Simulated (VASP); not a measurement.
**CaO in VASP 6.6.1, single-point calculation**

INCAR

```
NELM = 55
ISMEAR = 1
IBRION = -1
EDIFF = 1E-7
GGA = PE
NSW = 0
LASPH = .TRUE.
LCHARG = .FALSE.
ISIF = 2
SIGMA = 0.8
LREAL = .FALSE.
ENCUT = 520
PREC = Accurate
NBANDS = 15
LWAVE = .FALSE.
```

KPOINTS

```
KPOINTS created by Atomic Simulation Environment
0
Gamma
10 10 10
0 0 0
```

POSCAR

```
Ca O
 1.0000000000000000
     0.0000000000000000    2.3495991112999999    2.4232666742000002
     2.3495991112999999    0.0000000000000000    2.4232666742000002
     2.3495991112999999    2.3495991112999999    0.0000000000000000
 Ca  O
   1   1
Cartesian
  0.0000000000000000  0.0000000000000000  0.0000000000000000
  2.3495991112999999  2.3495991112999999  2.4232666741999997
```

The recommended PBE PAW datasets give the neutral cell 16 valence electrons.

Command

```
mpirun -np 1 vasp_std
```

Question: How does this run end, and what does it give?

Answer: It converged. Results: gap between bands v and c on the k mesh 3.60 eV; least direct gap on the k mesh 3.98 eV; pressure 6.6 GPa. Band v is the last that the valence electrons fill when counted band by band, and c is the next.

OSZICAR

```
N       E                     dE             d eps       ncg     rms          rms(c)
DAV:   1     0.123612720890E+03    0.12361E+03   -0.84608E+03  3060   0.110E+03
DAV:   2    -0.922981911252E+01   -0.13284E+03   -0.12408E+03  3768   0.292E+02
DAV:   3    -0.142718157096E+02   -0.50420E+01   -0.49998E+01  3749   0.588E+01
DAV:   4    -0.144035388339E+02   -0.13172E+00   -0.13166E+00  4235   0.849E+00
DAV:   5    -0.144049883411E+02   -0.14495E-02   -0.14495E-02  3746   0.774E-01    0.853E+00
DAV:   6    -0.127772258837E+02    0.16278E+01   -0.48533E+00  3537   0.220E+01    0.348E+00
DAV:   7    -0.127111168304E+02    0.66109E-01   -0.38898E-01  3565   0.659E+00    0.178E+00
DAV:   8    -0.127086157011E+02    0.25011E-02   -0.74354E-02  3984   0.293E+00    0.425E-01
DAV:   9    -0.127069028420E+02    0.17129E-02   -0.49045E-03  3144   0.608E-01    0.107E-01
DAV:  10    -0.127075259633E+02   -0.62312E-03   -0.71200E-04  3789   0.241E-01    0.368E-02
DAV:  11    -0.127075035608E+02    0.22403E-04   -0.60121E-05  3726   0.872E-02    0.102E-02
DAV:  12    -0.127075023378E+02    0.12231E-05   -0.74121E-06  3571   0.292E-02    0.131E-03
DAV:  13    -0.127075023908E+02   -0.53067E-07   -0.37904E-07  3775   0.532E-03
   1 F= -.12707502E+02 E0= -.12750513E+02  d E =0.129032E+00
```

These settings aren't sound, so the numbers aren't properties of the crystal.

The fault: smearing far too wide.

On sound settings PBE gives a gap of 3.57 eV on its mesh and a pressure of 7.1 GPa for the intended cell. This run's energy (σ→0) differs from it by 6 meV an atom.

The VASP run behind this (2 atoms in its input) took 38 s on one MPI rank of Intel Xeon Platinum 8488C. The host was shared, so the time is rough.
